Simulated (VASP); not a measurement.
The input asks for HSE06 screened hybrid with D3 dispersion (Becke-Johnson damping), VASP's PBE PAW potentials (set 64) (plane waves; VASP 6.6.1).

VASP ran on this input.

**POSCAR**
```
PtSe2
1
    3.6347860000     0.0000000000     0.0000000000
   -1.8173930000     3.1478170000     0.0000000000
    0.0000000000     0.0000000000     5.6908640000
Pt Se
1 2
Direct
  0.0000000000   0.0000000000   0.0000000000
  0.6666670000   0.3333330000   0.7746100000
  0.3333330000   0.6666670000   0.2253900000
```

INCAR:
```
AEXX = 0.25
ALGO = Normal
EDIFF = 1E-6
ENCUT = 300
GGA = PE
HFSCREEN = 0.2
ISIF = 2
ISMEAR = 0
ISYM = 3
IVDW = 12
LASPH = T
LCHARG = F
LHFCALC = T
LMAXMIX = 6
LREAL = F
LWAVE = F
NELM = 100
PREC = Accurate
PRECFOCK = Fast
SIGMA = 0.01
SYSTEM = PtSe2
```

**KPOINTS**
```
Automatic mesh
0
Gamma
6 6 3
0 0 0
```

POTCAR, in this order: Pt Se (PBE.64 set). Program: vasp_std.

Output

stdout:
```
 POSCAR found type information on POSCAR PtSe
 POSCAR found :  2 types and       3 ions
 Reading from existing POTCAR
 Reading from existing POTCAR

 -----------------------------------------------------------------------------
|                                                                             |
|     EEEEEEE  RRRRRR   RRRRRR   OOOOOOO  RRRRRR      ###     ###     ###     |
|     E        R     R  R     R  O     O  R     R     ###     ###     ###     |
|     E        R     R  R     R  O     O  R     R     ###     ###     ###     |
|     EEEEE    RRRRRR   RRRRRR   O     O  RRRRRR       #       #       #      |
|     E        R   R    R   R    O     O  R   R                               |
|     E        R    R   R    R   O     O  R    R      ###     ###     ###     |
|     EEEEEEE  R     R  R     R  OOOOOOO  R     R     ###     ###     ###     |
|                                                                             |
|     Unsupported xc functional, please specify VDW_S6, VDW_S8, VDW_A1        |
|     and VDW_A2 in the INCAR file.                                           |
|                                                                             |
|       ---->  I REFUSE TO CONTINUE WITH THIS SICK JOB ... BYE!!! <----       |
|                                                                             |
 -----------------------------------------------------------------------------
```

VASP stops with an error: Unsupported xc functional, please specify VDW_S6, VDW_S8, VDW_A1 and VDW_A2 in the INCAR file. ----> I REFUSE TO CONTINUE WITH THIS SICK JOB ... BYE!!! <----

The structure comes from a computed database's PtSe2 entry, with the cell scaled, so its lattice constants aren't equilibrium ones; how it stands against other phases isn't given here. The cell was not relaxed at this level. The run is one of a series of settings (AEXX = 0.25, HFSCREEN = 0.2, ISYM = 3, IVDW = 12, LHFCALC = .TRUE., PRECFOCK = Fast, KPOINTS 6×6×3 Γ-centred mesh against the base run), some of them coarse on purpose.
